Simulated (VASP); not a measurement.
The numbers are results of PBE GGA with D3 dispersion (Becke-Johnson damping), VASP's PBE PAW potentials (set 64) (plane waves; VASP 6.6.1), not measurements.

VASP input:

POSCAR:
```
C on Ag
1
    4.9200000000     0.0000000000     0.0000000000
   -2.4600000000     4.2608450000     0.0000000000
    0.0000000000     0.0000000000    24.9840880000
Ag C
12 8
Direct
  0.0000000000   0.0000000000   0.2946015475
  0.3333912540   0.0000582540   0.3895816980
  0.3329060310   0.3333330000   0.4835801385
  0.0000000000   0.0000000000   0.5784304777
  0.3333330000   0.6666670000   0.2946015475
  0.6666670000   0.6666087460   0.3895816980
  0.6666670000   0.9995730310   0.4835801385
  0.3333330000   0.6666670000   0.5784304777
  0.6666670000   0.3333330000   0.2944588926
  0.9999417460   0.3333330000   0.3895816980
  0.0004269690   0.6670939690   0.4835801385
  0.6666670000   0.3333330000   0.5777351495
  0.5001018870   0.4999547722   0.7081118071
  0.3333330000   0.6666670000   0.7078067779
  0.5000452278   0.0001471148   0.7081118071
  0.3334801148   0.1667122278   0.7081118071
  0.9998528852   0.4998981130   0.7081118071
  0.8332311130   0.6665198852   0.7081118071
  0.0000000000   0.0000000000   0.7078067779
  0.8332877722   0.1667688870   0.7081118071
```

**KPOINTS**
```
Automatic mesh
0
Gamma
6 6 1
0 0 0
```

**INCAR**
```
SYSTEM = C on Ag
PREC = Normal
ENCUT = 450
EDIFF = 1E-6
NELM = 100
ALGO = Normal
LREAL = Auto
LASPH = .TRUE.
ISMEAR = 1
SIGMA = 0.1
GGA = PE
IVDW = 12
LMAXMIX = 4
LWAVE = .FALSE.
LCHARG = .FALSE.
NELMIN = 4
LDIPOL = .TRUE.
IDIPOL = 3
DIPOL = 0.5 0.5 0.5
SYMPREC = 1E-4
LVHAR = .TRUE.
LORBIT = 11
```

POTCAR, in this order: Ag C (PBE.64 set). Program: vasp_std. Read from the step before: WAVECAR.

Output

OSZICAR:
```
       N       E                     dE             d eps       ncg     rms          rms(c)
DAV:   1    -0.104025201035E+03   -0.10403E+03   -0.29616E-03  1874   0.417E-01    0.736E-02
DAV:   2    -0.104037402181E+03   -0.12201E-01   -0.58993E-02  1936   0.189E+00    0.399E-01
DAV:   3    -0.104024422737E+03    0.12979E-01   -0.38769E-02  1970   0.150E+00    0.392E-02
DAV:   4    -0.104024484783E+03   -0.62046E-04   -0.20178E-04  1404   0.680E-02    0.232E-02
DAV:   5    -0.104024445533E+03    0.39250E-04   -0.18054E-05  1530   0.215E-02    0.155E-02
DAV:   6    -0.104024419234E+03    0.26299E-04   -0.75982E-06  1314   0.142E-02    0.790E-03
DAV:   7    -0.104024413892E+03    0.53418E-05   -0.67235E-06  1322   0.850E-03    0.440E-03
DAV:   8    -0.104024411995E+03    0.18972E-05   -0.66196E-07   924   0.418E-03    0.259E-03
DAV:   9    -0.104024411128E+03    0.86672E-06   -0.81841E-07   930   0.527E-03
   1 F= -.11105702E+03 E0= -.11105451E+03  d E =-.754903E-02
```

**OUTCAR**
```
------------------------ aborting loop because EDIFF is reached ----------------------------------------
 Edisp (eV)   -7.03261
  FORCE on cell =-STRESS in cart. coord.  units (eV):
  Direction    XX          YY          ZZ          XY          YZ          ZX
  --------------------------------------------------------------------------------------
  Total       4.90399     4.90399     0.01292     0.00000     0.00000    -0.00000
  in kB      15.00155    15.00155     0.03953     0.00000     0.00000    -0.00000
  external pressure =       10.01 kB  Pullay stress =        0.00 kB
  volume of cell :      523.75
      direct lattice vectors                 reciprocal lattice vectors
     4.920000000  0.000000000  0.000000000     0.203252033  0.117347615  0.000000000
    -2.460000000  4.260845000  0.000000000     0.000000000  0.234695231  0.000000000
     0.000000000  0.000000000 24.984088000     0.000000000  0.000000000  0.040025475
 POSITION                                       TOTAL-FORCE (eV/Angst)
 -----------------------------------------------------------------------------------
      0.00000      0.00000      7.36035         0.000000      0.000000     -0.022458
      1.64014      0.00025      9.73334        -0.000834     -0.001444      0.003145
      0.81790      1.42028     12.08181        -0.001272      0.000000      0.007039
      0.00000      0.00000     14.45156         0.000000      0.000000      0.007536
     -0.00000      2.84056      7.36035         0.000000      0.000000     -0.022458
      1.64014      2.84032      9.73334        -0.000834      0.001444      0.003145
      0.82105      4.25903     12.08181         0.000636     -0.001102      0.007039
     -0.00000      2.84056     14.45156         0.000000      0.000000      0.007536
      2.46000      1.42028      7.35679         0.000000      0.000000      0.000317
      4.09971      1.42028      9.73334         0.001668      0.000000      0.003145
     -1.63895      2.84238     12.08181         0.000636      0.001102      0.007039
      2.46000      1.42028     14.43419         0.000000      0.000000      0.005212
      1.23061      2.13023     17.69153        -0.022867     -0.001012     -0.010744
     -0.00000      2.84056     17.68391         0.000000      0.000000      0.029112
      2.45986      0.00063     17.69153         0.012310     -0.019298     -0.010744
      1.23061      0.71033     17.69153        -0.022867      0.001012     -0.010744
      3.68953      2.12999     17.69153         0.010557      0.020310     -0.010744
      2.45986      2.83994     17.69153         0.012310      0.019298     -0.010744
      0.00000      0.00000     17.68391         0.000000      0.000000      0.029112
      3.68952      0.71058     17.69153         0.010557     -0.020310     -0.010744
 -----------------------------------------------------------------------------------
    total drift:                                0.001867     -0.001072     -0.006879
  FREE ENERGIE OF THE ION-ELECTRON SYSTEM (eV)
  ---------------------------------------------------
  free  energy   TOTEN  =      -111.0570223903 eV

  energy  without entropy=     -111.0494733638  energy(sigma->0) =     -111.05450605

 total charge

# of ion       s       p       d       tot
------------------------------------------
    1        0.439   0.243   9.172   9.854
    2        0.429   0.314   9.169   9.912
    3        0.429   0.315   9.171   9.914
    4        0.440   0.245   9.177   9.862
    5        0.439   0.243   9.172   9.854
    6        0.429   0.314   9.169   9.912
    7        0.429   0.315   9.171   9.914
    8        0.440   0.245   9.177   9.862
    9        0.439   0.242   9.172   9.854
   10        0.429   0.314   9.169   9.912
   11        0.429   0.315   9.171   9.914
   12        0.441   0.245   9.177   9.864
   13        0.867   1.795   0.000   2.662
   14        0.866   1.794   0.000   2.660
   15        0.867   1.795   0.000   2.662
   16        0.867   1.795   0.000   2.662
   17        0.867   1.795   0.000   2.662
   18        0.867   1.795   0.000   2.662
   19        0.866   1.794   0.000   2.660
   20        0.867   1.795   0.000   2.662
--------------------------------------------------
tot         12.145  17.706 110.067 139.919
```
(Selected blocks of OUTCAR.)

OUTCAR:
```
 val. band max:        1.8094721167   @ k =   0.3333   0.3333   0.0000

 cond. band min:       1.9041357405   @ k =   0.1667   0.1667   0.0000


 Fermi energy:         1.8855418875

 k-point     1 :       0.0000    0.0000    0.0000
  band No.  band energies     occupation
      1     -17.7382      2.00000
      2     -12.4600      2.00000
      3     -12.4600      2.00000
      4     -12.4587      2.00000
      5     -11.4470      2.00000
      6     -11.4334      2.00000
      7     -11.4333      2.00000
      8      -6.0612      2.00000
      9      -5.6681      2.00000
     10      -4.8055      2.00000
     11      -4.5898      2.00000
     12      -4.5857      2.00000
     13      -4.5856      2.00000
     14      -4.5312      2.00000
     15      -4.3788      2.00000
     16      -3.8231      2.00000
     17      -3.8190      2.00000
     18      -3.7981      2.00000
     19      -3.7981      2.00000
     20      -3.7920      2.00000
     21      -3.7920      2.00000
     22      -3.4544      2.00000
     23      -3.4544      2.00000
     24      -3.4369      2.00000
     25      -3.4369      2.00000
     26      -3.2645      2.00000
     27      -3.2589      2.00000
     28      -3.2272      2.00000
     29      -3.2239      2.00000
     30      -3.0802      2.00000
     31      -2.9388      2.00000
     32      -2.9388      2.00000
     33      -2.8746      2.00000
     34      -2.8746      2.00000
     35      -2.8618      2.00000
     36      -2.8543      2.00000
     37      -2.8543      2.00000
     38      -2.8267      2.00000
     39      -2.8267      2.00000
     40      -2.6944      2.00000
     41      -2.6944      2.00000
     42      -2.6138      2.00000
     43      -2.6137      2.00000
     44      -2.6005      2.00000
     45      -2.6005      2.00000
     46      -2.5509      2.00000
     47      -2.5509      2.00000
     48      -2.4878      2.00000
     49      -2.4878      2.00000
     50      -2.4711      2.00000
     51      -2.4711      2.00000
...
```

At this cut-off the stress carries a Pulay error, which pulls relaxed volumes low.

The cell is a stack of two materials on one in-plane lattice.
